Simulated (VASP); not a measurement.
All values below come from PBE GGA, VASP's PBE PAW potentials (set 64) (plane waves; VASP).

The input files of a VASP run:

### INCAR
```
! general
SYSTEM   =  TlBr(110) slab
PREC     =  Normal
ENCUT    =  400
LREAL    =  .FALSE.
LASPH    =  .TRUE.   ! aspherical one-centre terms

! electronic loop
EDIFF    =  1E-6   ! SCF stop (eV)
NELM     =  100   ! most electronic steps
NELMIN   =  4
ALGO     =  Normal
LMAXMIX  =  4   ! l cut-off of mixed one-centre charges

! smearing
ISMEAR   =  0   ! Gaussian
SIGMA    =  0.05

! functional
GGA      =  PE

! output
LWAVE    =  .FALSE.
LCHARG   =  .FALSE.
LORBIT   =  11   ! lm-projected
LVHAR    =  .TRUE.

! other
LDIPOL   =  .TRUE.
IDIPOL   =  3
DIPOL    =  0.5 0.5 0.5
```

**POSCAR**
```
TlBr(110) slab
1
    4.0486651637     0.0000000000     0.0000000000
    0.0000000000     5.7256770685     0.0000000000
    0.0000000000     0.0000000000    29.5347383994
Tl Br
5 5
Direct
  0.0000000000   0.5000000000   0.3090788493
  0.0000000000   0.0000000000   0.4007368853
  0.0000000000   0.5000000000   0.5000000000
  0.0000000000   0.0000000000   0.5992631147
  0.0000000000   0.5000000000   0.6909211507
  0.5000000000   0.0000000000   0.3074285565
  0.5000000000   0.5000000000   0.4003369165
  0.5000000000   0.0000000000   0.5000000000
  0.5000000000   0.5000000000   0.5996630835
  0.5000000000   1.0000000000   0.6925714435
```

**KPOINTS**
```
Regular mesh
0
gamma
  5 4 1
```

POTCAR, in this order: Tl_d Br (PBE.64 set). Program: vasp_std. Read from the step before: WAVECAR.

Output of the run:

**OUTCAR**
```
 ion  position               nearest neighbor table
   1  0.000  0.500  0.309-   7 3.37   7 3.37   2 3.94   2 3.94
   2  0.000  0.000  0.401-   6 3.42   6 3.42   1 3.94   1 3.94   3 4.10   3 4.10
   3  0.000  0.500  0.500-   2 4.10   4 4.10   2 4.10   4 4.10
   4  0.000  0.000  0.599-  10 3.42  10 3.42   5 3.94   5 3.94   3 4.10   3 4.10
   5  0.000  0.500  0.691-   9 3.37   9 3.37   4 3.94   4 3.94
   6  0.500  0.000  0.307-   2 3.42   2 3.42
   7  0.500  0.500  0.400-   1 3.37   1 3.37
   8  0.500  0.000  0.500-
   9  0.500  0.500  0.600-   5 3.37   5 3.37
  10  0.500  0.000  0.693-   4 3.42   4 3.42
  LATTYP: Found a simple orthorhombic cell.
 ALAT       =     4.0486651637
 B/A-ratio  =     1.4142135338
 C/A-ratio  =     7.2949323308
 Subroutine PRICEL returns:
 Original cell was already a primitive cell.
 Subroutine GETGRP returns: Found  8 space group operations
The static configuration has the point symmetry D_2h.
The dynamic configuration has the point symmetry D_2h.
 Subroutine INISYM returns: Found  8 space group operations
 Subroutine IBZKPT returns following result:
 Found      9 irreducible k-points:

 Following reciprocal coordinates:
...
```

### OSZICAR
```
       N       E                     dE             d eps       ncg     rms          rms(c)
DAV:   1    -0.274154031208E+02   -0.27415E+02   -0.15313E-05  1036   0.138E-02    0.456E-03
DAV:   2    -0.274154025265E+02    0.59431E-06   -0.41752E-06  1016   0.675E-03    0.305E-03
DAV:   3    -0.274154023108E+02    0.21566E-06   -0.64965E-07   680   0.244E-03    0.188E-03
DAV:   4    -0.274154022728E+02    0.38031E-07   -0.31435E-07   608   0.194E-03
   1 F= -.27415402E+02 E0= -.27415402E+02  d E =-.526129E-12
```

### OUTCAR
```
------------------------ aborting loop because EDIFF is reached ----------------------------------------
  FORCE on cell =-STRESS in cart. coord.  units (eV):
  Direction    XX          YY          ZZ          XY          YZ          ZX
  --------------------------------------------------------------------------------------
  Total       -0.2622716     -1.6861514     -0.4108411     -0.0000000      0.0000000      0.0000000
  in kB       -0.6137479     -3.9458022     -0.9614188     -0.0000000      0.0000000      0.0000000
  external PRESSURE =      -1.8403230 kB  Pullay stress =       0.0000000 kB
  volume of cell :      684.66
      direct lattice vectors                 reciprocal lattice vectors
     4.048665164  0.000000000  0.000000000     0.246994987  0.000000000  0.000000000
     0.000000000  5.725677068  0.000000000     0.000000000  0.174651834  0.000000000
     0.000000000  0.000000000 29.534738399     0.000000000  0.000000000  0.033858434
 POSITION                                       TOTAL-FORCE (eV/Angst)
 -----------------------------------------------------------------------------------
      0.00000      2.86284      9.12856         0.000000     -0.000000     -0.002634
      0.00000      0.00000     11.83566         0.000000      0.000000     -0.025194
      0.00000      2.86284     14.76737         0.000000     -0.000000      0.000000
      0.00000      0.00000     17.69908         0.000000      0.000000      0.025194
      0.00000      2.86284     20.40618         0.000000     -0.000000      0.002634
      2.02433      0.00000      9.07982         0.000000     -0.000000      0.023187
      2.02433      2.86284     11.82385         0.000000     -0.000000      0.024800
      2.02433      0.00000     14.76737         0.000000     -0.000000      0.000000
      2.02433      2.86284     17.71089         0.000000     -0.000000     -0.024800
      2.02433      0.00000     20.45492         0.000000     -0.000000     -0.023187
 -----------------------------------------------------------------------------------
    total drift:                               -0.000000      0.000000      0.000000
  FREE ENERGIE OF THE ION-ELECTRON SYSTEM (eV)
  ---------------------------------------------------
  free  energy   TOTEN  =       -27.4154022728 eV

  energy  without entropy=      -27.4154022728  energy(sigma->0) =      -27.41540227

 total charge

# of ion       s       p       d       tot
------------------------------------------
    1        1.305   0.117   9.665  11.087
    2        1.310   0.125   9.665  11.100
    3        1.309   0.113   9.665  11.087
    4        1.310   0.125   9.665  11.100
    5        1.305   0.117   9.665  11.087
    6        1.612   3.221   0.004   4.837
    7        1.614   3.223   0.006   4.842
    8        1.613   3.223   0.005   4.841
    9        1.614   3.223   0.006   4.842
   10        1.612   3.221   0.004   4.837
--------------------------------------------------
tot         14.602  16.709  48.351  79.662
```
(Selected blocks of OUTCAR.)

File OUTCAR:
```
 val. band max:       -2.0618724843   @ k =   0.0000   0.5000   0.0000

 cond. band min:       0.0806016769   @ k =   0.0000   0.5000   0.0000


 Fermi energy:        -1.8288653936

 k-point     1 :       0.0000    0.0000    0.0000
  band No.  band energies     occupation
      1     -15.4959      2.00000
      2     -15.4593      2.00000
      3     -15.1749      2.00000
      4     -14.9346      2.00000
      5     -14.9344      2.00000
      6     -12.1455      2.00000
      7     -12.1453      2.00000
      8     -12.1182      2.00000
      9     -12.0856      2.00000
     10     -12.0785      2.00000
     11     -12.0671      2.00000
     12     -12.0670      2.00000
     13     -12.0531      2.00000
     14     -12.0282      2.00000
     15     -12.0251      2.00000
     16     -12.0226      2.00000
     17     -12.0102      2.00000
     18     -12.0101      2.00000
     19     -12.0031      2.00000
     20     -12.0012      2.00000
     21     -11.9025      2.00000
     22     -11.9008      2.00000
     23     -11.8339      2.00000
     24     -11.8165      2.00000
     25     -11.8131      2.00000
     26     -11.8125      2.00000
     27     -11.8072      2.00000
     28     -11.7975      2.00000
     29     -11.7923      2.00000
     30     -11.7900      2.00000
     31      -6.7842      2.00000
     32      -6.7124      2.00000
     33      -6.6016      2.00000
     34      -6.3828      2.00000
     35      -5.9002      2.00000
     36      -4.5082      2.00000
     37      -4.2920      2.00000
     38      -4.1236      2.00000
     39      -3.7670      2.00000
     40      -3.3308      2.00000
     41      -3.2450      2.00000
     42      -3.1628      2.00000
     43      -3.0897      2.00000
     44      -2.9927      2.00000
     45      -2.8894      2.00000
     46      -2.6166      2.00000
     47      -2.4597      2.00000
     48      -2.3690      2.00000
     49      -2.3664      2.00000
     50      -2.3447      2.00000
     51       1.3470      0.00000
...
```

Unless said otherwise, spin-orbit coupling is left out, though it shifts the bands of the heavy elements here.

The cell is a thin slab with vacuum, built from TlBr (CsCl type): (110) face.
